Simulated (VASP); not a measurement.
Data:

```
CELL_PARAMETERS angstrom
      3.01595     0.00000     0.00000
     -1.50797     2.61189     0.00000
      0.00000     0.00000     5.46672
ATOMIC_POSITIONS crystal
  Mg 0.00000 0.00000 0.00000
  Zr 0.66667 0.33333 0.50000
```

Computed with PBEsol GGA, VASP's PBE PAW potentials (set 64) (plane waves; VASP). Settings: 400 eV cut-off, 16×16×8 Γ-centred mesh, tetrahedra with Blöchl corrections, potentials Mg Zr_sv.

### Question
The job: MgZr (space group P-6m2), 2 atoms, PBEsol, static run, 400 eV, 16×16×8 Γ-centred mesh. Roughly how much core time does it take on a busy server core?

### Answer
About 30 core-seconds (one run on a shared machine, a rough figure). It had 150 irreducible k-points, 11 bands, up to 798 plane waves and 15 electronic steps.

The structure comes from a computed database's MgZr entry (P-6m2); how it stands against other phases isn't given here. It was relaxed first.
